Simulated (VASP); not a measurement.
VASP runs on HfS2 (space group P-3m1) share one base input (PBE GGA, plane waves, VASP's PBE PAW potentials (set 64)) and change the settings named in each case.

### KPOINTS
```
Automatic mesh
0
Gamma
7 7 4
0 0 0
```

### POSCAR
```
HfS2
1
    3.6170940000     0.0000000000     0.0000000000
   -1.8085470000     3.1324950000     0.0000000000
    0.0000000000     0.0000000000     6.0180160000
Hf S
1 2
Direct
  0.0000000000   0.0000000000   0.0000000000
  0.6666670000   0.3333330000   0.7639500000
  0.3333330000   0.6666670000   0.2360500000
```

INCAR:
```
# general
SYSTEM  = HfS2
PREC    = Accurate
ENCUT   = 300   # plane-wave cut-off (eV)
LREAL   = .False.   # projection in real space or not
LASPH   = .True.   # aspherical one-centre terms

# electronic loop
EDIFF   = 1E-6   # SCF stop (eV)
NELM    = 100   # most electronic steps
ALGO    = Normal   # blocked Davidson
LMAXMIX = 6

# smearing
ISMEAR  = 0   # Gaussian
SIGMA   = 0.01   # width (eV)

# functional
GGA     = PE

# ions
ISIF    = 2

# output
LWAVE   = .False.
LCHARG  = .False.
```

POTCAR, in this order: Hf_pv S (PBE.64 set). Program: vasp_std.

```
change                                                                                                                          E (eV/atom)     P (GPa)
------------------------------------------------------------------------------------------------------------------------------  -----------  ----------
base run                                                                                                                            -7.6256        2.95
GGA removed, POTCAR Hf_pv S (LDA.64 set)                                                                                            -8.2734       -2.78
GGA_COMPAT = .FALSE., LNONCOLLINEAR = .TRUE., LSORBIT = .TRUE., MAGMOM = 0.0 0.0 0.0 0.0 0.0 0.0 0.0 0.0 0.0, program vasp_ncl      -7.8419        2.94
KPOINTS 2×2×1 Γ-centred mesh                                                                                                     (withheld)  (withheld)
LDAU = .TRUE., LDAUJ = 0 0, LDAUL = 2 -1, LDAUTYPE = 2, LDAUU = 7.0 0                                                               -6.3200       11.54
```

What belongs in the gaps?

- KPOINTS 2×2×1 Γ-centred mesh, E (eV/atom): -7.3040
- KPOINTS 2×2×1 Γ-centred mesh, P (GPa): 5.22

Energies of different potentials or functionals have different zeros.  Unless said otherwise, spin-orbit coupling is left out, though it shifts the bands of the heavy elements here.

The structure comes from a computed database's HfS2 entry; how it stands against other phases isn't given here. The cell was not relaxed at this level.
